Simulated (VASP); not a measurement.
```xyz
3
Lattice="1.5379 -2.7109 0.0000 1.5379 2.7109 0.0000 0.0000 0.0000 3.4288" Properties=species:S:1:pos:R:3 pbc="T T T"
Hf     0.0000     0.0000     0.0000
B      1.5379     0.9036     1.7144
B      1.6343    -0.9036     1.7144
```

The base run (VASP): PBE GGA, plane waves, VASP's PBE PAW potentials (set 64). Settings: 520 eV cut-off, 10×10×8 Γ-centred mesh, first-order Methfessel-Paxton smearing of 0.10 eV, potentials Hf_pv B.

One setting is varied; ΔE counts from the most expensive setting. The base run took about 30 core-seconds. Costs are core time on shared hosts, one run each; read them as rough ratios.

Pressures at a finite cut-off, here 520 eV, hold a Pulay part, which wasn't tested here.

| setting | cost over the base run | electronic steps | ΔE (meV/atom) | pressure (GPa) |
|---|---|---|---|---|
| KGAMMA = .TRUE., KSPACING = 0.8, KPOINTS file removed | about 1/8 | 13 | -29.2 | 11.78 |
| KGAMMA = .TRUE., KSPACING = 0.5, KPOINTS file removed | about 1/4 | 13 | 8.7 | 12.92 |
| KGAMMA = .FALSE., KSPACING = 0.4, KPOINTS file removed | about 1/2 | 13 | 0.3 | 12.77 |
| KGAMMA = .TRUE., KSPACING = 0.25, KPOINTS file removed | within a factor of 2 | 13 | 0.7 | 12.77 |
| base run | reference | 13 | 0.7 | 12.77 |
| KGAMMA = .TRUE., KSPACING = 0.16, KPOINTS file removed | about 3 times | 13 | 0.0 | 12.75 |

Left out are runs that failed, have no time on record or changed the cell.

The compound is HfB2 in the AlB2 type structure. The cell was not relaxed at this level, it is distorted from the ideal structure.
